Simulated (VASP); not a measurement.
All values below come from PBE GGA, VASP's PBE PAW potentials (set 64) (plane waves; VASP).

The input files of a VASP run:

INCAR:
```
ALGO  =  Normal
EDIFF  =  1E-6
ENCUT  =  520
GGA  =  PE
ICHARG  =  11
ISMEAR  =  0
LASPH  =  .True.
LCHARG  =  .False.
LMAXMIX  =  6
LREAL  =  .False.
LWAVE  =  .False.
NELM  =  100
PREC  =  Accurate
SIGMA  =  0.05
SYSTEM  =  GdN
```

### KPOINTS
```
k-points along high-symmetry lines
15
Line-mode
Reciprocal
  0.000000   0.000000   0.000000 ! GAMMA
  0.500000   0.000000   0.500000 ! X

  0.500000   0.000000   0.500000 ! X
  0.625000   0.250000   0.625000 ! U

  0.375000   0.375000   0.750000 ! K
  0.000000   0.000000   0.000000 ! GAMMA

  0.000000   0.000000   0.000000 ! GAMMA
  0.500000   0.500000   0.500000 ! L

  0.500000   0.500000   0.500000 ! L
  0.500000   0.250000   0.750000 ! W

  0.500000   0.250000   0.750000 ! W
  0.500000   0.000000   0.500000 ! X
```

File POSCAR:
```
GdN
1
    0.0000000000     2.4900000000     2.4900000000
    2.4900000000     0.0000000000     2.4900000000
    2.4900000000     2.4900000000     0.0000000000
Gd N
1 1
Direct
  0.0000000000   0.0000000000   0.0000000000
  0.5000000000   0.5000000000   0.5000000000
```

POTCAR, in this order: Gd_3 N (PBE.64 set). Program: vasp_std. Read from the step before: CHGCAR.

Output

File OSZICAR:
```
       N       E                     dE             d eps       ncg     rms          rms(c)
DAV:   1     0.405598116134E+02    0.40560E+02   -0.68399E+03  1980   0.117E+03
DAV:   2    -0.107624120639E+02   -0.51322E+02   -0.47710E+02  2421   0.230E+02
DAV:   3    -0.136260951775E+02   -0.28637E+01   -0.26393E+01  2816   0.391E+01
DAV:   4    -0.136960330222E+02   -0.69938E-01   -0.66248E-01  2660   0.452E+00
DAV:   5    -0.136979321743E+02   -0.18992E-02   -0.18806E-02  2566   0.627E-01
DAV:   6    -0.136980123647E+02   -0.80190E-04   -0.80130E-04  2769   0.836E-02
DAV:   7    -0.136980138066E+02   -0.14419E-05   -0.14418E-05  2470   0.121E-02
DAV:   8    -0.136980138326E+02   -0.25993E-07   -0.26092E-07  1987   0.159E-03
   1 F= -.13698014E+02 E0= -.13695856E+02  d E =-.431510E-02
```

File OUTCAR:
```
 val. band max:        3.9860453155   @ k =   0.4643   0.0000   0.4643

 cond. band min:       4.0202863506   @ k =   0.5089   0.0179   0.5089



 k-point     1 :       0.0000    0.0000    0.0000
  band No.  band energies     occupation
      1     -15.8064      2.00000
      2     -15.8064      2.00000
      3     -15.8064      2.00000
      4      -8.8744      2.00000
      5       3.9783      1.33702
      6       3.9783      1.33702
      7       3.9783      1.33701
      8       6.9753      0.00000
      9       6.9753      0.00000
     10       6.9753      0.00000
     11       7.6678      0.00000

 k-point     2 :       0.0357    0.0000    0.0357
  band No.  band energies     occupation
      1     -15.8261      2.00000
      2     -15.8111      2.00000
      3     -15.8111      2.00000
      4      -8.8404      2.00000
      5       3.7836      2.00000
      6       3.9486      1.79825
      7       3.9486      1.79825
      8       6.9100      0.00000
      9       7.0630      0.00000
     10       7.0630      0.00000
     11       7.7719      0.00000

 k-point     3 :       0.0714    0.0000    0.0714
  band No.  band energies     occupation
      1     -15.8826      2.00000
      2     -15.8252      2.00000
      3     -15.8252      2.00000
      4      -8.7442      2.00000
      5       3.3139      2.00000
      6       3.8717      1.99944
      7       3.8717      1.99944
      8       6.7269      0.00000
      9       7.3122      0.00000
     10       7.3122      0.00000
     11       7.9797      0.00000

 k-point     4 :       0.1071    0.0000    0.1071
  band No.  band energies     occupation
      1     -15.9686      2.00000
      2     -15.8478      2.00000
      3     -15.8478      2.00000
      4      -8.6021      2.00000
      5       2.7537      2.00000
      6       3.7740      2.00000
      7       3.7740      2.00000
      8       6.4570      0.00000
      9       7.6910      0.00000
     10       7.6910      0.00000
...
```

The 4f electrons are frozen in the core of the lanthanide potential, so 4f levels, which can set the real gap, and their magnetism are missing. The run is not spin-polarised and gives a metal: the "val. band max" and "cond. band min" lines are only the levels nearest the Fermi level on this path, not the edges of a gap. The density is held fixed in this step, so its total energy and stress have no physical meaning.

The compound is GdN in the rock salt structure. The cell was not relaxed at this level.
